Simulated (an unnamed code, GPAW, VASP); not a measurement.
## Code comparison for C (C2/m, 2 atoms in the cell)

Self-consistent single point.

```
CELL_PARAMETERS angstrom
      2.12732    -1.22828     0.00000
      2.12732     1.22828     0.00000
     -1.37907     0.00000     3.50284
ATOMIC_POSITIONS crystal
  C  0.83336 0.83336 0.00009
  C  0.16664 0.16664 0.99991
```

Shared settings, as the unnamed code writes them: kpoints.mp_grid.grid = 16 16 9; scf.occupations.method = gaussian; scf.occupations.width = 0.0037 Ry. Potentials and cutoffs stand in the table.

```tsv
code	model	pressure (GPa)	gap on the mesh (eV)	cutoff
GPAW	LDA (Perdew-Wang 92), GPAW PAW datasets LDA (gpaw-data 1.0.1)	–	0.593	950 eV
VASP	LDA (PZ), VASP's LDA PAW potentials (set 64)	-5.23	0.595	400 eV
unnamed code	LDA (PW92), default PAW files made with PBE	-4.77	0.593	30.9 Ry
```

A dash marks a value that a program does not give, or that is left out as unsure.

The cell is graphite with one layer per cell, a semimetal. The gaps are read on the mesh and are no real band gap: the 16 × 16 in-plane mesh misses the K point, near which the bands meet. Their agreement shows only that the programs give like bands at the same k-points.

The spread over the programs that give each value: pressure within 0.46 GPa; gap on the mesh within 0.002 eV.

The unnamed code's pressure is given at a fixed set of plane waves, as the other plane-wave codes print theirs; with its correction for the finite basis it is -4.10 GPa (the shift of 0.68 GPa shows how far the cutoff is from converged). The pressure of GPAW is left out: its cutoff lies under the one at which its stress was checked. The same LDA comes in different parametrisations, which differ slightly.

VASP's run is marked for a possible Pulay error in its stress at this cutoff; no cutoff test was made.

The starting cell comes from a database of computed structures (which also holds hypothetical and non-ambient phases and stackings), without a prior relaxation at this level.

Left out of this page: Quantum ESPRESSO, ABINIT, CP2K, FLEUR and SIESTA (not drawn, or without a comparable value).

Keys are those of the unnamed code.
